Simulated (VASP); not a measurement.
Collinear spin orders of KMnF₃ (space group Pm-3m), each at the geometry relaxed in the ferromagnetic state (one order's cell is shown).

Given:

```
CELL_PARAMETERS angstrom
      4.26423     0.00000     0.00000
      0.00000     4.26423     0.00000
      0.00000     0.00000     4.26423
ATOMIC_POSITIONS crystal
  K  0.50000 0.50000 0.50000
  Mn 0.00000 0.00000 0.00000
  F  0.50000 0.00000 0.00000
  F  0.00000 0.50000 0.00000
  F  0.00000 0.00000 0.50000
```

Level of theory: PBE GGA + U (Dudarev), VASP's PBE PAW potentials (set 64) (plane waves; VASP). Settings: 520 eV cut-off, 6×6×6 Γ-centred mesh, Gaussian smearing of 0.050 eV, potentials K_sv Mn_pv F, U − J: Mn 3.90 eV.

The cells have different k-meshes, which leaves a few meV/atom of noise. The run has a spin-polarised start.

```json
[
 {"order": "moments alternating along a1 (doubled cell)", "energy over the lowest (meV/atom)": "0.0", "largest site moment (μB)": "4.67"},
 {"order": "ferromagnetic", "energy over the lowest (meV/atom)": "1.6", "largest site moment (μB)": "4.68"}
]
```

The two orders lie within the noise of the differing meshes, so their ranking isn't settled. Only these two were run: the G-type order (every nearest Mn neighbour antiparallel), which KMnF₃ is known to take on cooling, is missing here.

The structure comes from a computed database's KMnF3 entry (Pm-3m); how it stands against other phases isn't given here. It was relaxed first, which changed the volume by +6 %.
